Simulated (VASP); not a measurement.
Take SrTe (rock salt), against free atoms with fixed spin and no zero-point term, in VASP with PAW potentials, and its cohesive energy.

**Question.** One run gives 3.76 eV/atom. Which level is it?
A. PBE
B. PBEsol
C. PBE-D3(BJ)
D. LDA

**Answer.** A, PBE.  The others give 4.09 (PBE-D3(BJ)), 4.38 (LDA), 4.05 (PBEsol).

Only levels that ran to the end are used. Left out are those held back, those with too coarse a band path, GW runs whose mesh misses a band edge, hybrids' fits of cells that aren't cubic and levels without matching references; a question may draw on a part of the rest.
